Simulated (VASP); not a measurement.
# A VASP study of CO2 (r2SCAN): structure first, properties next, part 4 of 6

Wanted: the relaxed cell of CO2 and its properties. The start is a computed cell from the Materials Project.

VASP 6.6.1; r2SCAN; plane waves and PAW (C, O).

So far, gap on the k-mesh (eV): 8.44 in steps 2, 3 and 6.

### 7. Zone-centre phonons (r2SCAN)

Zone-centre modes test whether the atoms sit at a minimum within this cell. IBRION = 6 takes the force constants from differences of forces between displaced cells, so the forces must be tight.

File INCAR:

```
SYSTEM = CO2
PREC = Accurate
ENCUT = 520
EDIFF = 1E-08
NELM = 100
ISMEAR = 0
SIGMA = 0.05
LREAL = .FALSE.
ALGO = Normal
METAGGA = R2SCAN
LASPH = .TRUE.
NBANDS = 22
LORBIT = 11
LWAVE = .FALSE.
LCHARG = .FALSE.
KPAR = 4
IBRION = 6
NFREE = 2
POTIM = 0.015
ISIF = 2
NSW = 1
```

File POSCAR:

```
CO2
1.0
   -1.9623648608      1.9623648608      2.9687999778
    1.9623648608     -1.9623648608      2.9687999778
    1.9623648608      1.9623648608     -2.9687999778
C O
2 4
Direct
    0.7500000000      0.2500000000      0.5000000000
    0.0000000000      0.0000000000      0.0000000000
    0.7078022144      0.1250000000      0.0828022144
    0.0421977856      0.6250000000      0.9171977856
    0.3750000000      0.2921977856      0.4171977856
    0.8750000000      0.9578022144      0.5828022144
```

File KPOINTS:

```
Automatic mesh
0
Gamma
8 8 8
0 0 0
```

The projector-augmented-wave data sets are C and O (PBE family, release 64).

On the command line:

```bash
mpirun -np 4 vasp_std
```

The program printed:

```text
[... set-up lines as in an earlier step ...]
 entering main loop
       N       E                     dE             d eps       ncg     rms          rms(c)
[... 12 cycles as in an earlier step ...]
DAV:  13    -0.493696535577E+02   -0.53940E-06   -0.26877E-06  3232   0.143E-02    0.233E-03
DAV:  14    -0.493696536716E+02   -0.11396E-06   -0.17233E-07  3154   0.388E-03    0.872E-04
DAV:  15    -0.493696537672E+02   -0.95638E-07   -0.26644E-08  3108   0.131E-03    0.169E-04
DAV:  16    -0.493696537771E+02   -0.98112E-08   -0.85886E-10  1712   0.237E-04
   1 F= -.49369654E+02 E0= -.49369654E+02  d E =-.744725E-15
 Found     5 degrees of freedom:
 Finite differences POTIM= 0.01500 DOF=   5
 bond charge predicted
       N       E                     dE             d eps       ncg     rms          rms(c)
DAV:   1    -0.493640510811E+02    0.56027E-02   -0.40907E-01 11440   0.499E+00    0.144E-01
DAV:   2    -0.493655407483E+02   -0.14897E-02   -0.93435E-03 14554   0.821E-01    0.106E-01
DAV:   3    -0.493655669477E+02   -0.26199E-04   -0.20689E-04 13150   0.134E-01    0.709E-02
DAV:   4    -0.493656051191E+02   -0.38171E-04   -0.27004E-04 14560   0.171E-01    0.257E-02
DAV:   5    -0.493655943921E+02    0.10727E-04   -0.22072E-05 13278   0.640E-02    0.110E-02
DAV:   6    -0.493655934817E+02    0.91034E-06   -0.18541E-05 14494   0.419E-02    0.429E-03
DAV:   7    -0.493655934432E+02    0.38518E-07   -0.17706E-06 13952   0.164E-02    0.113E-03
DAV:   8    -0.493655934935E+02   -0.50345E-07   -0.16156E-07 14044   0.408E-03    0.322E-04
DAV:   9    -0.493655934935E+02    0.70941E-10   -0.58406E-09  9908   0.135E-03
   2 F= -.49365593E+02 E0= -.49365593E+02  d E =-.435421E-12
[... from here on, the cycles between the ionic steps are left out ...]
   3 F= -.49365593E+02 E0= -.49365593E+02  d E =-.449592E-12
   4 F= -.49365469E+02 E0= -.49365469E+02  d E =-.248453E-14
   5 F= -.49365469E+02 E0= -.49365469E+02  d E =-.262387E-14
   6 F= -.49366026E+02 E0= -.49366026E+02  d E =-.530584E-12
   7 F= -.49366026E+02 E0= -.49366026E+02  d E =-.244699E-14
   8 F= -.49366316E+02 E0= -.49366316E+02  d E =-.191788E-15
   9 F= -.49366448E+02 E0= -.49366448E+02  d E =-.273824E-12
  10 F= -.49366954E+02 E0= -.49366954E+02  d E =-.522353E-14
 Finite differences progress:
  Degree of freedom:   5/  5
  Displacement:        1/  2
  Total:               9/ 10
 bond charge predicted
       N       E                     dE             d eps       ncg     rms          rms(c)
DAV:   1    -0.493657894338E+02    0.11642E-02   -0.29855E+00 11566   0.128E+01    0.418E-01
DAV:   2    -0.493672150097E+02   -0.14256E-02   -0.40375E-02 14386   0.166E+00    0.242E-01
DAV:   3    -0.493668843798E+02    0.33063E-03   -0.16398E-03 13684   0.409E-01    0.663E-02
DAV:   4    -0.493669393296E+02   -0.54950E-04   -0.31887E-04 14350   0.141E-01    0.324E-02
DAV:   5    -0.493669532770E+02   -0.13947E-04   -0.15898E-05 14134   0.355E-02    0.107E-02
DAV:   6    -0.493669535122E+02   -0.23520E-06   -0.17631E-06 13896   0.133E-02    0.210E-03
DAV:   7    -0.493669535508E+02   -0.38557E-07   -0.42007E-07 14170   0.539E-03    0.611E-04
DAV:   8    -0.493669535570E+02   -0.61832E-08   -0.28478E-08 12218   0.145E-03
  11 F= -.49366954E+02 E0= -.49366954E+02  d E =-.251076E-14
 Finite differences progress:
  Degree of freedom:   5/  5
  Displacement:        2/  2
  Total:              10/ 10
```

Run time: 33 min. Hardware: 4 MPI ranks of AMD EPYC 7R43, shared host; peak memory 1.7 GiB; 2.2 h of CPU time.

Parts of OUTCAR (step 7):

```text
   NELECT =      32.0000    total number of electrons

 E-fermi :   2.1864

 k-point     1 :       0.0000    0.0000    0.0000
  band No.  band energies     occupation
    ...
     12       0.6249      2.00000
     13       0.6298      2.00000
     14       1.0755      2.00000
     15       1.1131      2.00000
     16       1.5386      2.00000
     17      10.3729      0.00000
     18      12.0441      0.00000
     19      12.2002      0.00000
     20      12.2920      0.00000
     21      15.3040      0.00000
    ...

  Total       -0.0268601     -0.0310544      0.0480286      0.0610865     -0.2114810     -0.0065356
  in kB       -0.9410623     -1.0880095      1.6827132      2.1402037     -7.4093721     -0.2289801
  external PRESSURE =      -0.1154529 kB  Pullay stress =       0.0000000 kB

 POSITION                                       TOTAL-FORCE (eV/Angst)
 -----------------------------------------------------------------------------------
      0.00000      1.96236      1.48440         0.025821      0.005119     -0.078736
      0.00000      0.00000      0.00000         0.018227     -0.001254     -0.074072
     -0.98118      1.30616      2.21160        -0.228647     -0.008777      0.360009
      2.94355      0.65621     -0.74220         0.004551      0.003800      0.016744
      0.65621      0.98118      0.74220         0.094842     -0.076131     -0.112220
      1.30616      0.98118      3.71100         0.085206      0.077245     -0.111725
 -----------------------------------------------------------------------------------
    total drift:                               -0.000214     -0.000002     -0.000619

  FREE ENERGIE OF THE ION-ELECTRON SYSTEM (eV)
  ---------------------------------------------------
  free  energy   TOTEN  =       -49.3669535570 eV

  energy  without entropy=      -49.3669535570  energy(sigma->0) =      -49.36695356

 Eigenvectors and eigenvalues of the dynamical matrix
 ----------------------------------------------------

   1 f  =   33.159340 THz   208.346275 2PiTHz 1106.076508 cm-1   137.135947 meV
             X         Y         Z           dx          dy          dz
      0.000000  1.962365  1.484400    -0.000000   -0.000000    0.706387
      0.000000  0.000000  0.000000     0.000000   -0.000000   -0.706387
     -0.981182  1.306159  2.226600    -0.000000    0.022560    0.000000
      2.943547  0.656206 -0.742200     0.000000   -0.022560    0.000000
      0.656206  0.981182  0.742200     0.022560   -0.000000   -0.000000
      1.306159  0.981182  3.711000    -0.022560    0.000000   -0.000000

   2 f  =   32.572141 THz   204.656795 2PiTHz 1086.489659 cm-1   134.707489 meV
             X         Y         Z           dx          dy          dz
      0.000000  1.962365  1.484400     0.000000   -0.000000   -0.000000
      0.000000  0.000000  0.000000     0.000000    0.000000    0.000000
     -0.981182  1.306159  2.226600    -0.375992   -0.000000    0.329591
      2.943547  0.656206 -0.742200     0.375992   -0.000000    0.329591
      0.656206  0.981182  0.742200    -0.000000   -0.375992   -0.329591
      1.306159  0.981182  3.711000    -0.000000    0.375992   -0.329591

   3 f  =   32.161192 THz   202.074732 2PiTHz 1072.781907 cm-1   133.007945 meV
             X         Y         Z           dx          dy          dz
      0.000000  1.962365  1.484400     0.614812    0.188314    0.000000
      0.000000  0.000000  0.000000    -0.411442    0.494137    0.000000
     -0.981182  1.306159  2.226600    -0.005446   -0.277239   -0.014261
      2.943547  0.656206 -0.742200    -0.005446   -0.277239    0.014261
      0.656206  0.981182  0.742200    -0.082617   -0.018275    0.047855
      1.306159  0.981182  3.711000    -0.082617   -0.018275   -0.047855

   4 f  =   32.161192 THz   202.074732 2PiTHz 1072.781907 cm-1   133.007945 meV
             X         Y         Z           dx          dy          dz
      0.000000  1.962365  1.484400     0.188314   -0.614812   -0.000000
[...]
2.943547  0.656206 -0.742200    -0.052959   -0.145473   -0.046302
      0.656206  0.981182  0.742200     0.017536    0.439336    0.384108
      1.306159  0.981182  3.711000     0.017536    0.439336   -0.384108

   8 f  =   25.964872 THz   163.142104 2PiTHz  866.094913 cm-1   107.382035 meV
             X         Y         Z           dx          dy          dz
      0.000000  1.962365  1.484400    -0.473527   -0.292468    0.000000
      0.000000  0.000000  0.000000    -0.155387    0.534435   -0.000000
     -0.981182  1.306159  2.226600    -0.077750   -0.134687    0.192637
      2.943547  0.656206 -0.742200    -0.077750   -0.134687   -0.192637
      0.656206  0.981182  0.742200     0.350075    0.029913    0.074115
      1.306159  0.981182  3.711000     0.350075    0.029913   -0.074115

   9 f  =   25.964872 THz   163.142104 2PiTHz  866.094913 cm-1   107.382035 meV
             X         Y         Z           dx          dy          dz
      0.000000  1.962365  1.484400     0.292468   -0.473527    0.000000
      0.000000  0.000000  0.000000    -0.534435   -0.155387    0.000000
     -0.981182  1.306159  2.226600    -0.029913    0.350075    0.074115
      2.943547  0.656206 -0.742200    -0.029913    0.350075   -0.074115
      0.656206  0.981182  0.742200     0.134687   -0.077750   -0.192637
      1.306159  0.981182  3.711000     0.134687   -0.077750    0.192637

  10 f  =   24.040620 THz   151.051672 2PiTHz  801.908774 cm-1    99.423972 meV
             X         Y         Z           dx          dy          dz
      0.000000  1.962365  1.484400    -0.000000   -0.000000   -0.031904
      0.000000  0.000000  0.000000     0.000000    0.000000    0.031904
     -0.981182  1.306159  2.226600     0.000000    0.499491   -0.000000
      2.943547  0.656206 -0.742200     0.000000   -0.499491   -0.000000
      0.656206  0.981182  0.742200     0.499491   -0.000000    0.000000
      1.306159  0.981182  3.711000    -0.499491    0.000000   -0.000000

  11 f  =   20.853781 THz   131.028172 2PiTHz  695.607270 cm-1    86.244271 meV
             X         Y         Z           dx          dy          dz
      0.000000  1.962365  1.484400    -0.000000    0.000000   -0.454316
      0.000000  0.000000  0.000000     0.000000    0.000000   -0.454316
     -0.981182  1.306159  2.226600     0.328851   -0.000000    0.196610
      2.943547  0.656206 -0.742200    -0.328851   -0.000000    0.196610
      0.656206  0.981182  0.742200     0.000000   -0.328851    0.196610
      1.306159  0.981182  3.711000    -0.000000    0.328851    0.196610

  12 f  =   19.405949 THz   121.931172 2PiTHz  647.312776 cm-1    80.256519 meV
             X         Y         Z           dx          dy          dz
      0.000000  1.962365  1.484400     0.000000    0.000000    0.000000
      0.000000  0.000000  0.000000     0.000000    0.000000   -0.000000
     -0.981182  1.306159  2.226600    -0.000000   -0.500000   -0.000000
      2.943547  0.656206 -0.742200     0.000000    0.500000   -0.000000
      0.656206  0.981182  0.742200     0.500000   -0.000000    0.000000
      1.306159  0.981182  3.711000    -0.500000    0.000000    0.000000

  13 f  =   16.328069 THz   102.592284 2PiTHz  544.645760 cm-1    67.527438 meV
             X         Y         Z           dx          dy          dz
      0.000000  1.962365  1.484400    -0.000000   -0.000000   -0.000000
      0.000000  0.000000  0.000000    -0.000000   -0.000000   -0.000000
     -0.981182  1.306159  2.226600    -0.329591    0.000000   -0.375992
      2.943547  0.656206 -0.742200     0.329591   -0.000000   -0.375992
      0.656206  0.981182  0.742200    -0.000000   -0.329591    0.375992
      1.306159  0.981182  3.711000     0.000000    0.329591    0.375992
    [... 42 further lines ...]
      2.943547  0.656206 -0.742200    -0.426515   -0.008143    0.000425
      0.656206  0.981182  0.742200    -0.426151   -0.008150    0.000008
      1.306159  0.981182  3.711000    -0.426151   -0.008150   -0.000008

 ELASTIC MODULI CONTR FROM IONIC RELAXATION (kBar)
 Direction    XX          YY          ZZ          XY          YZ          ZX
 --------------------------------------------------------------------------------
 XX       -2291.0394  -1153.8075   -871.3710     -0.0000      0.0000      0.0000
 YY       -1153.8075  -2291.0394   -871.3710     -0.0000      0.0000     -0.0000
 ZZ        -871.3710   -871.3710   -440.8251     -0.0000      0.0000      0.0000
 XY          -0.0000     -0.0000     -0.0000  -1000.5752     -0.0000      0.0000
 YZ           0.0000      0.0000      0.0000     -0.0000  -1204.5450      0.0000
 ZX           0.0000      0.0000      0.0000      0.0000      0.0000  -1204.5468
 --------------------------------------------------------------------------------

[... 9 parts as in an earlier step ...]

[... 8 further parts left out ...]
```

CONTCAR:

```
CO2
   1.00000000000000
    -1.9623648607999999    1.9623648607999999    2.9687999777999998
     1.9623648607999999   -1.9623648607999999    2.9687999777999998
     1.9623648607999999    1.9623648607999999   -2.9687999777999998
  C               O
     2     4
Direct
     0.7500000000000000    0.2500000000000000    0.5000000000000000
     0.0000000000000000    0.0000000000000000    0.0000000000000000
     0.7052759411393925    0.1224737267393952    0.0828022143999974
     0.0421977856000026    0.6250000000000000    0.9171977856000026
     0.3750000000000000    0.2921977856000026    0.4171977856000026
     0.8750000000000000    0.9578022143999974    0.5828022143999974
```

The last energy, forces, stress and levels in OUTCAR belong to the last displaced cell, not to the cell of POSCAR.

Numbers from this step:

```
bands                     : 22
irreducible k-points      : 59
pressure of the cell      : -0.03211 GPa
largest force of the cell : 0.004247 eV/Å
```

Transverse limit, no LO-TO splitting. Modes at Γ, with each element's share of the kinetic energy:

```
mode  frequency (cm⁻¹)  symmetry  C %  O %
   1              -0.3  acoustic   27   73
   2              -0.3  acoustic   27   73
   3              -0.2  acoustic   27   73
   4             354.5         E    1   99
   5             354.5         E    1   99
   6             544.6        A2    0  100
   7             647.3        A1    0  100
   8             695.6         B   41   59
   9             801.9         B    0  100
  10             866.1         E   62   38
  11             866.1         E   62   38
  12             900.3         E   27   73
  13             900.3         E   27   73
  14             912.6         B   31   69
  15            1072.8         E   83   17
  16            1072.8         E   83   17
  17            1086.5        A2    0  100
  18            1106.1         B  100    0
```

Displacements in mode 5 (354.5 cm⁻¹), the largest set to 1:
```
C1   0.05  0.17  0.00
C2  -0.07  0.17  0.00
O3   0.04  0.49  0.07
O4   0.04  0.49 -0.07
O5  -0.03 -0.61  1.00
O6  -0.03 -0.61 -1.00
```

Displacements in mode 15 (1072.8 cm⁻¹), the largest set to 1:
```
C1   0.31 -1.00  0.00
C2   0.80  0.67  0.00
O3  -0.03  0.12 -0.07
O4  -0.03  0.12  0.07
O5  -0.39  0.01 -0.02
O6  -0.39  0.01  0.02
```

The three acoustic modes lie within 0.3 cm⁻¹ of zero, and all others are real. By the characters of their eigenvectors the optical modes sort into (cm⁻¹) Raman active: E 354, A1 647, B 696, B 802, E 866, E 900, B 913, E 1073, B 1106; infrared active: E 354, B 696, E 866, E 900, B 913, E 1073; silent: A2 545, A2 1086. In this point group the infrared-active B modes are B2 and the others B1.

### 8. Volume scan with r2SCAN

An equation of state needs energies on both sides of the minimum, all on one mesh and cutoff.

Changes to INCAR since step 7:

```diff
@@ -3,3 +3,3 @@
 ENCUT = 520
-EDIFF = 1E-08
+EDIFF = 1E-06
 NELM = 100
@@ -16,6 +16,2 @@
 KPAR = 4
-IBRION = 6
-NFREE = 2
-POTIM = 0.015
 ISIF = 2
-NSW = 1
```

Changes to POSCAR since step 7:

```diff
@@ -2,5 +2,5 @@
 1.0
-   -1.9623648608      1.9623648608      2.9687999778
-    1.9623648608     -1.9623648608      2.9687999778
-    1.9623648608      1.9623648608     -2.9687999778
+   -1.9223053579      1.9223053579      2.9081952178
+    1.9223053579     -1.9223053579      2.9081952178
+    1.9223053579      1.9223053579     -2.9081952178
 C O
```

KPOINTS is that of step 7.

On the command line:

```bash
mpirun -np 4 vasp_std
```

The program printed:

```text
[... set-up lines as in an earlier step ...]
 entering main loop
       N       E                     dE             d eps       ncg     rms          rms(c)
DAV:   1     0.156380375479E+03    0.15638E+03   -0.19360E+04  2596   0.148E+03
DAV:   2    -0.558159721385E+02   -0.21220E+03   -0.20468E+03  3366   0.335E+02
DAV:   3    -0.633764911016E+02   -0.75605E+01   -0.75295E+01  3298   0.642E+01
DAV:   4    -0.634423492916E+02   -0.65858E-01   -0.65790E-01  3208   0.672E+00
DAV:   5    -0.634432992341E+02   -0.94994E-03   -0.94955E-03  3274   0.758E-01    0.124E+01
DAV:   6    -0.490742319541E+02    0.14369E+02   -0.44782E+00  3286   0.169E+01    0.589E+00
DAV:   7    -0.491562351793E+02   -0.82003E-01   -0.13865E+00  3160   0.917E+00    0.295E+00
DAV:   8    -0.492031258221E+02   -0.46891E-01   -0.10271E-01  3022   0.298E+00    0.893E-01
DAV:   9    -0.491997502744E+02    0.33755E-02   -0.44319E-02  3244   0.176E+00    0.192E-01
DAV:  10    -0.491998675882E+02   -0.11731E-03   -0.28845E-03  3148   0.440E-01    0.107E-01
DAV:  11    -0.491997867910E+02    0.80797E-04   -0.35753E-04  3196   0.165E-01    0.219E-02
DAV:  12    -0.491997879154E+02   -0.11243E-05   -0.39355E-05  3124   0.496E-02    0.676E-03
DAV:  13    -0.491997883451E+02   -0.42969E-06   -0.23374E-06  2680   0.134E-02
   1 F= -.49199788E+02 E0= -.49199788E+02  d E =-.308513E-17
```

Wall time 65 s (4 MPI ranks); peak memory 0.62 GiB.

From OUTCAR (step 8):

```text
   ENCUT  =  520.0 eV  38.22 Ry    6.18 a.u.   7.40  7.40  7.40*2*pi/ulx,y,z

   NELECT =      32.0000    total number of electrons

 E-fermi :   2.9248

 k-point     1 :       0.0000    0.0000    0.0000
  band No.  band energies     occupation
    ...
     12       1.2094      2.00000
     13       1.2094      2.00000
     14       1.7376      2.00000
     15       1.7376      2.00000
     16       2.2067      2.00000
     17      11.3081      0.00000
     18      13.5752      0.00000
     19      13.5752      0.00000
     20      13.9022      0.00000
     21      16.6562      0.00000
    ...

  Total        5.4544896      5.4544896      5.0997419      0.0000000      0.0000000      0.0000000
  in kB      203.2995414    203.2995414    190.0773973      0.0000000      0.0000000      0.0000000
  external PRESSURE =     198.8921600 kB  Pullay stress =       0.0000000 kB

 POSITION                                       TOTAL-FORCE (eV/Angst)
 -----------------------------------------------------------------------------------
      0.00000      1.92231      1.45410        -0.000000      0.000000      0.000000
      0.00000      0.00000      0.00000        -0.000000      0.000000      0.000000
     -0.96115      1.27949      2.18115         0.000000     -0.990017      0.000000
      2.88346      0.64281     -0.72705         0.000000      0.990017      0.000000
      0.64281      0.96115      0.72705         0.990017      0.000000      0.000000
      1.27949      0.96115      3.63524        -0.990017      0.000000      0.000000
 -----------------------------------------------------------------------------------
    total drift:                               -0.000004     -0.000004     -0.000005

  FREE ENERGIE OF THE ION-ELECTRON SYSTEM (eV)
  ---------------------------------------------------
  free  energy   TOTEN  =       -49.1997883451 eV

  energy  without entropy=      -49.1997883451  energy(sigma->0) =      -49.19978835

[... 4 parts as in an earlier step ...]

[... 12 further parts left out ...]
```

The scan keeps the cell's shape and the fractional positions fixed.

Numbers from this step:

* free energy (TOTEN): -49.20 eV
* Fermi energy: 2.925 eV
* pressure: 19.89 GPa
* gap on the k-mesh: 8.666 eV
* least direct gap on the k-mesh: 9.101 eV

Force by atom:

```
atom  x (eV/Å)  y (eV/Å)  z (eV/Å)   size
  C1     0.000     0.000     0.000  0.000
  C2     0.000     0.000     0.000  0.000
  O3     0.000    -0.990     0.000  0.990
  O4     0.000     0.990     0.000  0.990
  O5     0.990     0.000     0.000  0.990
  O6    -0.990     0.000     0.000  0.990
```

The pressure here is 19.89 GPa.

(Continued in part 5 of 6.)

[Lines on the potential files, build, host, timing and source positions are cut from VASP's logs without a mark.]

[Logs are printed without paths, hosts, clocks, repeated set-up lines and the standing remarks that a program may print on its own settings, such as how far it seeks lower states.]

[Hosts, paths, dates, database ids (printed as entryN), source tags and the programs' standing remarks are cut or masked in the printed files.]

[A measured line is paired with the nearest computed mode of its activity, which favours agreement.]

[In band tables of VASP the shares of atoms and orbitals are scaled to a sum of 1 inside the atoms' spheres.]
